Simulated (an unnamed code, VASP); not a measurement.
# Cross-check of W (S9(114) boundary in bcc W) between VASP and the unnamed code, part 2 of 3

Aim: how closely do two programs agree when they are given the same cell, functional and k mesh? Of the first pair: The structure shown is the start of the unnamed-code relaxation below; VASP solves that cell, so the two are compared at the walk's first step.

VASP 6.6.1 and the unnamed code.

So far: The starting structure; the unnamed code: relaxation, PBE.

## (3) VASP: single point, PBE, start cell, pair 1

Level of this step: PBE; plane waves and PAW (W) (VASP).

The same cell, functional, mesh and smearing now go to VASP, with its own data sets.

Lines of VASP's logs that name or quote its potential files are left out.

INCAR reads:

```
SYSTEM = W
PREC = Accurate
ENCUT = 520
EDIFF = 1E-06
NELM = 120
ISMEAR = -1
SIGMA = 0.1
LREAL = .FALSE.
ALGO = Normal
GGA = PE
NBANDS = 92
LASPH = .TRUE.
LORBIT = 11
LWAVE = .FALSE.
LCHARG = .FALSE.
ISIF = 2
GGA_COMPAT = .FALSE.
KPAR = 4
```

POSCAR reads:

```
W
1.0
    5.2482270683      0.0000000000      0.0000000000
    1.9084462066      4.0484257627      0.0000000000
    0.0000000000      0.0000000000     29.6487628425
W
25
Direct
    0.8888889399      0.0555556686      0.1686411007
    0.4444443292      0.7777779739      0.1938007002
    0.9999999697      0.5000001537      0.2189602660
    0.5555555971      0.2222223400      0.2441198656
    0.1111111770      0.9444445500      0.2692794314
    0.6666667146      0.6666667812      0.2944390309
    0.2222221646      0.3888890562      0.3195985968
    0.7777777921      0.1111112425      0.3447581963
    0.3333333719      0.8333334526      0.3699177621
    0.8888889994      0.5555556388      0.3950773616
    0.4444443595      0.2777779588      0.4202369275
    1.0000000000      0.0000001385      0.4453965270
    0.8888889994      0.5555556388      0.4957156924
    0.3333333719      0.8333334526      0.5208752582
    0.7777777921      0.1111112425      0.5460348577
    0.2222221646      0.3888890562      0.5711944235
    0.6666667146      0.6666667812      0.5963540231
    0.1111111770      0.9444445500      0.6215135889
    0.5555555971      0.2222223400      0.6466731884
    0.9999999697      0.5000001537      0.6718327542
    0.4444443292      0.7777779739      0.6969923538
    0.8888889399      0.0555556686      0.7221519196
    0.3333334022      0.3333334374      0.7473115191
    0.7777777617      0.6111112577      0.7724710849
    0.2222221342      0.8888890714      0.7976306845
```

KPOINTS reads:

```
Automatic mesh
0
Gamma
6 6 1
0 0 0
```

PAW data sets: W (PBE family, release 64).

Started as:

```bash
> mpirun -np 4 vasp_std
```

Numbers of over 12 decimals in the logs are rounded to 6 here.

Output:

```text
[banner, memory and clock lines left out]
running    4 mpi-ranks, on    1 nodes
 distrk:  each k-point on    1 cores,    4 groups
 distr:  one band on    1 cores,    1 groups

 POSCAR found type information on POSCAR W
 POSCAR found :  1 types and      25 ions
|                                                                             |
|               ----> ADVICE to this user running VASP <----                  |
|                                                                             |
|     You have a (more or less) 'large supercell' and for larger cells it     |
|     might be more efficient to use real-space projection operators.         |
|     Therefore, try LREAL= Auto in the INCAR file.                           |
|     Mind: For very accurate calculation, you might also keep the            |
|     reciprocal projection scheme (i.e. LREAL=.FALSE.).                      |
|                                                                             |

 LDA part: xc-table for (Slater+PW92), standard interpolation
 POSCAR, INCAR and KPOINTS ok, starting setup
 FFT: planning ... GRIDC
 FFT: planning ... GRID_SOFT
 FFT: planning ... GRID
 WAVECAR not read
 entering main loop
       N       E                     dE             d eps       ncg     rms          rms(c)
DAV:   1     0.676644835033E+03    0.67664E+03   -0.61903E+04  2392   0.139E+03
DAV:   2    -0.222135122503E+03   -0.89878E+03   -0.85142E+03  2944   0.324E+02
DAV:   3    -0.326000230927E+03   -0.10387E+03   -0.10017E+03  3596   0.868E+01
DAV:   4    -0.332369224908E+03   -0.63690E+01   -0.62032E+01  3588   0.199E+01
DAV:   5    -0.332716962193E+03   -0.34774E+00   -0.34009E+00  3880   0.434E+00    0.926E+01
DAV:   6    -0.407991975558E+03   -0.75275E+02   -0.50336E+02  4744   0.556E+01    0.578E+01
DAV:   7    -0.829041731031E+03   -0.42105E+03   -0.82155E+03  4584   0.179E+02    0.815E+01
DAV:   8    -0.399860614609E+03    0.42918E+03   -0.14988E+03  3496   0.113E+02    0.427E+01
DAV:   9    -0.381432091043E+03    0.18429E+02   -0.10321E+03  4304   0.806E+01    0.427E+01
DAV:  10    -0.309629321901E+03    0.71803E+02   -0.76198E+02  4208   0.762E+01    0.224E+01
DAV:  11    -0.316025749647E+03   -0.63964E+01   -0.22408E+02  3984   0.359E+01    0.152E+01
DAV:  12    -0.315075509237E+03    0.95024E+00   -0.23841E+01  3888   0.129E+01    0.130E+01
DAV:  13    -0.314639747441E+03    0.43576E+00   -0.33796E+00  3400   0.509E+00    0.118E+01
DAV:  14    -0.314219060063E+03    0.42069E+00   -0.83489E-01  3488   0.272E+00    0.104E+01
[...]
DAV:  30    -0.311181694056E+03   -0.32940E-03   -0.19248E-04  3656   0.378E-02    0.364E-02
DAV:  31    -0.311181848616E+03   -0.15456E-03   -0.89355E-05  3424   0.236E-02    0.314E-02
DAV:  32    -0.311181878895E+03   -0.30279E-04   -0.18059E-05  3728   0.124E-02    0.291E-02
DAV:  33    -0.311181891590E+03   -0.12695E-04   -0.26909E-06  1944   0.496E-03    0.262E-02
DAV:  34    -0.311181898276E+03   -0.66855E-05   -0.26863E-06  2056   0.383E-03    0.254E-02
DAV:  35    -0.311181901305E+03   -0.30293E-05   -0.54160E-06  2536   0.596E-03    0.134E-02
DAV:  36    -0.311181904304E+03   -0.29990E-05   -0.22363E-06  1896   0.408E-03    0.110E-02
DAV:  37    -0.311181904402E+03   -0.97685E-07   -0.67493E-07  1616   0.298E-03
   1 F= -.31118190E+03 E0= -.31089688E+03  d E =-.570051E+00
```

OUTCAR, selected parts (step 3):

```text
ion  position               nearest neighbor table
   1  0.889  0.056  0.169-   2 2.74   3 2.74   3 2.74   4 2.74   5 3.16   2 3.16   2 3.16
   2  0.444  0.778  0.194-   5 2.74   1 2.74   4 2.74   4 2.74   3 2.74   3 3.16   3 3.16   6 3.16
                             1 3.16   1 3.16
   3  1.000  0.500  0.219-   1 2.74   1 2.74   5 2.74   5 2.74   6 2.74   2 2.74   4 2.74   2 3.16
                             2 3.16   4 3.16   4 3.16   7 3.16
   4  0.556  0.222  0.244-   7 2.74   5 2.74   6 2.74   6 2.74   2 2.74   2 2.74   1 2.74   3 2.74
                             5 3.16   5 3.16   3 3.16   3 3.16   8 3.16
   5  0.111  0.944  0.269-   2 2.74   7 2.74   7 2.74   4 2.74   6 2.74   3 2.74   3 2.74   8 2.74
                             4 3.16   4 3.16   9 3.16   1 3.16   6 3.16   6 3.16
   6  0.667  0.667  0.294-   7 2.74   9 2.74   8 2.74   8 2.74   4 2.74   4 2.74   5 2.74   3 2.74
                            10 3.16   5 3.16   5 3.16   2 3.16   7 3.16   7 3.16
   7  0.222  0.389  0.320-   6 2.74   4 2.74   5 2.74   5 2.74  10 2.74   9 2.74   9 2.74   8 2.74
                             8 3.16   8 3.16  11 3.16   3 3.16   6 3.16   6 3.16
   8  0.778  0.111  0.345-  11 2.74   6 2.74   6 2.74   9 2.74  10 2.74  10 2.74   7 2.74   5 2.74
                             9 3.16   9 3.16   7 3.16   7 3.16   4 3.16  12 3.16
   9  0.333  0.833  0.370-   6 2.74  11 2.74  11 2.74   8 2.74   7 2.74   7 2.74  10 2.74  12 2.74
                             8 3.16   8 3.16  10 3.16  10 3.16   5 3.16
  10  0.889  0.556  0.395-  11 2.74  12 2.74  12 2.74   7 2.74   8 2.74   8 2.74   9 2.74  13 2.98
                             9 3.16   9 3.16   6 3.16  11 3.16  11 3.16
  11  0.444  0.278  0.420-  10 2.74   8 2.74   9 2.74   9 2.74  12 2.74  12 3.16  12 3.16   7 3.16
                            10 3.16  10 3.16  13 3.46
  12  0.000  0.000  0.445-  14 2.74  13 2.74  10 2.74  13 2.74  10 2.74   9 2.74  11 2.74  11 3.16
                            11 3.16   8 3.16  15 3.16
  13  0.889  0.556  0.496-  16 2.74  12 2.74  12 2.74  15 2.74  15 2.74  14 2.74  10 2.98  14 3.16
                            14 3.16  17 3.16  11 3.46
  14  0.333  0.833  0.521-  12 2.74  16 2.74  16 2.74  13 2.74  15 2.74  17 2.74  13 3.16  13 3.16
                            18 3.16  15 3.16  15 3.16
  15  0.778  0.111  0.546-  18 2.74  17 2.74  17 2.74  13 2.74  13 2.74  16 2.74  14 2.74  16 3.16
                            16 3.16  19 3.16  12 3.16  14 3.16  14 3.16
  16  0.222  0.389  0.571-  13 2.74  17 2.74  18 2.74  18 2.74  14 2.74  14 2.74  15 2.74  19 2.74
                            15 3.16  15 3.16  20 3.16  17 3.16  17 3.16
  17  0.667  0.667  0.596-  20 2.74  16 2.74  18 2.74  15 2.74  15 2.74  19 2.74  19 2.74  14 2.74
                            18 3.16  18 3.16  13 3.16  21 3.16  16 3.16  16 3.16
  18  0.111  0.944  0.622-  15 2.74  17 2.74  16 2.74  16 2.74  21 2.74  20 2.74  20 2.74  19 2.74
                            14 3.16  17 3.16  17 3.16  22 3.16  19 3.16  19 3.16
  19  0.556  0.222  0.647-  22 2.74  17 2.74  17 2.74  21 2.74  21 2.74  20 2.74  18 2.74  16 2.74
                            20 3.16  20 3.16  23 3.16  15 3.16  18 3.16  18 3.16
  20  1.000  0.500  0.672-  17 2.74  22 2.74  22 2.74  18 2.74  18 2.74  19 2.74  21 2.74  23 2.74
                            19 3.16  19 3.16  21 3.16  21 3.16  16 3.16  24 3.16
  21  0.444  0.778  0.697-  22 2.74  23 2.74  23 2.74  24 2.74  18 2.74  19 2.74  19 2.74  20 2.74
                            20 3.16  20 3.16  25 3.16  17 3.16  22 3.16  22 3.16
  22  0.889  0.056  0.722-  21 2.74  19 2.74  20 2.74  20 2.74  25 2.74  24 2.74  24 2.74  23 2.74
                            18 3.16  23 3.16  23 3.16  21 3.16  21 3.16
  23  0.333  0.333  0.747-  21 2.74  21 2.74  22 2.74  25 2.74  25 2.74  24 2.74  20 2.74  24 3.16
                            24 3.16  19 3.16  22 3.16  22 3.16
  24  0.778  0.611  0.772-  21 2.74  22 2.74  22 2.74  23 2.74  25 2.74  23 3.16  23 3.16  25 3.16
                            25 3.16  20 3.16
  25  0.222  0.889  0.798-  22 2.74  23 2.74  23 2.74  24 2.74  24 3.16  24 3.16  21 3.16

  LATTYP: Found a base centered orthorhombic cell.
 ALAT       =     4.4757030822
 B/A-ratio  =     2.1213203436
 C/A-ratio  =     6.6243810857

 Subroutine GETGRP returns: Found  2 space group operations
 (whereof  2 operations were pure point group operations)

The static configuration has the point symmetry C_1h.

 Found     13 irreducible k-points:

   k-points           NKPTS =     13   k-points in BZ     NKDIM =     13   number of bands    NBANDS=     92

   dimension x,y,z NGX =    40 NGY =   36 NGZ =  224
   dimension x,y,z NGXF=    80 NGYF=   72 NGZF=  448

   ENCUT  =  520.0 eV  38.22 Ry    6.18 a.u.   9.76  8.32 55.13*2*pi/ulx,y,z

   NELECT =     150.0000    total number of electrons

 k-points in reciprocal lattice and weights: Automatic mesh
   0.00000000  0.00000000  0.00000000       0.028
   0.16666667  0.00000000  0.00000000       0.056
   0.33333333  0.00000000  0.00000000       0.056
   0.50000000  0.00000000  0.00000000       0.028
   0.00000000  0.16666667  0.00000000       0.111
   0.33333333  0.16666667  0.00000000       0.111
   0.50000000  0.16666667  0.00000000       0.111
   0.00000000  0.33333333  0.00000000       0.111
   0.16666667  0.33333333  0.00000000       0.056
   0.50000000  0.33333333  0.00000000       0.111
  -0.33333333  0.33333333  0.00000000       0.056
   0.00000000  0.50000000  0.00000000       0.056
   0.16666667  0.50000000  0.00000000       0.111

 average (electrostatic) potential at core
       1 -42.3603       2 -42.3491       3 -42.3239       4 -42.2691       5 -42.3048
       6 -42.2584       7 -42.2211       8 -42.1993       9 -42.1048      10 -42.1661
      11 -42.4279      12 -41.9043      13 -42.0708      14 -42.1498      15 -42.2840
      16 -42.1155      17 -42.2659      18 -42.2277      19 -42.2400      20 -42.2542
      21 -42.3447      22 -42.2721      23 -42.3306      24 -42.3336      25 -42.3685

 E-fermi :   3.3899

 k-point     1 :       0.0000    0.0000    0.0000
  band No.  band energies     occupation
    ...
     73       2.6753      1.99843
     74       2.7297      1.99729
     75       3.0046      1.95845
     76       3.1052      1.89035
     77       3.1372      1.85213
     78       3.5377      0.37165
     79       3.5907      0.23672
     80       3.6801      0.10417
     81       3.7028      0.08387
     82       3.7653      0.04578
    ...

 k-point     2 :       0.1667    0.0000    0.0000
  band No.  band energies     occupation
    ...
     73       2.9853      1.96564
     74       3.1193      1.87479
     75       3.2086      1.71953
     76       3.2327      1.65633
     77       3.3937      0.98110
     78       3.5543      0.32403
     79       3.5788      0.26280
     80       3.7839      0.03816
     81       3.9459      0.00767
     82       3.9944      0.00473
    ...

 k-point     3 :       0.3333    0.0000    0.0000
  band No.  band energies     occupation
    ...
     70       3.0845      1.90994
     71       3.1411      1.84658
     72       3.3842      1.02882
     73       3.4461      0.72612
     74       3.4693      0.62260
     75       3.5170      0.43822
     76       3.8210      0.02650
     77       3.8418      0.02158
     78       3.9621      0.00652
     79       4.1433      0.00107
    ...

  Total      -26.2467528    -23.5576460    -21.8145203      1.6298448      0.1493053     -0.3167451
  in kB      -66.7545373    -59.9152121    -55.4818426      4.1452570      0.3797349     -0.8055920
  external PRESSURE =     -60.7171973 kB  Pullay stress =       0.0000000 kB

  energy-cutoff  :      520.00
  volume of cell :      629.95
      direct lattice vectors                 reciprocal lattice vectors
     5.248227068  0.000000000  0.000000000     0.190540536 -0.089821670  0.000000000
     1.908446207  4.048425763  0.000000000     0.000000000  0.247009593  0.000000000
     0.000000000  0.000000000 29.648762842     0.000000000  0.000000000  0.033728220

 POSITION                                       TOTAL-FORCE (eV/Angst)
 -----------------------------------------------------------------------------------
      4.77112      0.22491      5.00000         0.180771     -0.085216      2.783104
      3.81689      3.14878      5.74595        -0.443947      0.209278      0.295310
      6.20245      2.02421      6.49190        -0.035605      0.016785     -1.342405
      3.33978      0.89965      7.23785         0.023652     -0.011149     -1.474079
      2.38556      3.82351      7.98380         0.294532     -0.138844     -0.139398
      4.77112      2.69895      8.72975         0.062667     -0.029542     -0.154371
      1.90845      1.57439      9.47570        -0.080895      0.038134      0.000394
      4.29400      0.44983     10.22165        -0.240819      0.113523      0.221773
      3.33978      3.37369     10.96760         0.331400     -0.156224      0.441029
      5.72534      2.24913     11.71355        -0.039404      0.018575      0.311662
      2.86267      1.12456     12.45951         0.108768     -0.051274      1.461984
      0.00000      0.00000     13.20546        -0.098126      0.046257      0.123255
      5.72534      2.24913     14.69736        -0.145835      0.068747     -0.543196
      3.33978      3.37369     15.44331         0.228893     -0.107901     -0.342828
      4.29400      0.44983     16.18926        -0.001492      0.000703     -0.979374
      1.90845      1.57439     16.93521         0.171462     -0.080828     -0.602330
      4.77112      2.69895     17.68116        -0.364428      0.171793     -0.269680
      2.38556      3.82351     18.42711        -0.110838      0.052250      0.145486
      3.33978      0.89965     19.17306         0.019396     -0.009143      0.049882
      6.20245      2.02421     19.91901         0.161613     -0.076185     -0.120618
      3.81689      3.14878     20.66496         0.291833     -0.137571      0.364730
      4.77112      0.22491     21.41091        -0.044847      0.021141      1.491636
      2.38556      1.34948     22.15686        -0.050704      0.023902      1.395285
      5.24823      2.47404     22.90281        -0.431861      0.203581     -0.361516
      2.86267      3.59860     23.64876         0.213813     -0.100792     -2.755734
 -----------------------------------------------------------------------------------
    total drift:                               -0.000489     -0.000020      0.000161

  FREE ENERGIE OF THE ION-ELECTRON SYSTEM (eV)
  ---------------------------------------------------
  free  energy   TOTEN  =      -311.1819044016 eV

  energy  without entropy=     -310.6118538171  energy(sigma->0) =     -310.89687911

 total charge
# of ion       s       p       d       tot
------------------------------------------
    1        0.659   0.325   3.995   4.979
    2        0.644   0.491   3.984   5.119
    3        0.672   0.630   4.072   5.374
    4        0.688   0.697   4.142   5.526
    5        0.674   0.693   4.171   5.537
    6        0.677   0.711   4.170   5.558
    7        0.674   0.710   4.174   5.558
    8        0.677   0.709   4.169   5.554
    9        0.688   0.704   4.155   5.547
   10        0.675   0.666   4.106   5.447
   11        0.617   0.521   3.956   5.094
   12        0.693   0.647   4.087   5.427
   13        0.666   0.587   4.039   5.292
   14        0.648   0.583   4.034   5.265
   15        0.665   0.652   4.077   5.395
   16        0.690   0.710   4.151   5.551
   17        0.678   0.709   4.154   5.541
   18        0.675   0.712   4.174   5.561
   19        0.678   0.716   4.170   5.564
   20        0.674   0.710   4.178   5.562
   21        0.676   0.697   4.159   5.533
   22        0.687   0.699   4.142   5.527
   23        0.672   0.628   4.074   5.374
   24        0.643   0.491   3.988   5.122
   25        0.658   0.325   3.993   4.976
--------------------------------------------------
tot         16.748  15.722 102.514 134.984

[... 3 further parts left out ...]
```

## (4) Comparison

Known differences besides the potentials themselves: the data sets hold 350 valence electrons in the unnamed code (on its PAW soft_1 files) and 150 in VASP; the cutoff is 420 eV in the unnamed code and 520 eV in VASP. Total energies have different zeros and are not compared.

Forces on 7 of the 25 atoms, those with the largest forces and the largest differences (eV/Å; atoms numbered as in POSCAR):

```tsv
atom	unnamed code x, y, z	VASP x, y, z
W1	0.128, -0.060, 2.544	0.181, -0.085, 2.783
W3	0.018, -0.009, -1.413	-0.036, 0.017, -1.342
W4	0.020, -0.010, -1.454	0.024, -0.011, -1.474
W11	0.091, -0.043, 1.656	0.109, -0.051, 1.462
W22	-0.047, 0.022, 1.474	-0.045, 0.021, 1.492
W23	0.001, -0.001, 1.467	-0.051, 0.024, 1.395
W25	0.160, -0.076, -2.516	0.214, -0.101, -2.756
```

The forces differ by 62 meV/Å r.m.s., which is 9.8 % of the r.m.s. force of 0.628 eV/Å (both taken over all components).

## (5) the unnamed code: relaxation, PBE

This run makes the geometry at which the two programs are then compared.

The structure compared here is the end of the unnamed-code relaxation.

This is the run of step 2 again, met here at its other cell.

(Part 2 of 3 ends here.)

[Lines on the potential files, build, host, timing and source positions are cut from VASP's logs without a mark.]

[Logs are printed without paths, hosts, clocks, repeated set-up lines and the standing remarks that a program may print on its own settings, such as how far it seeks lower states.]

[Hosts, paths, dates, database ids (printed as entryN), source tags and the programs' standing remarks are cut or masked in the printed files.]

[VASP runs that did not converge can be left out without a line of their own.]
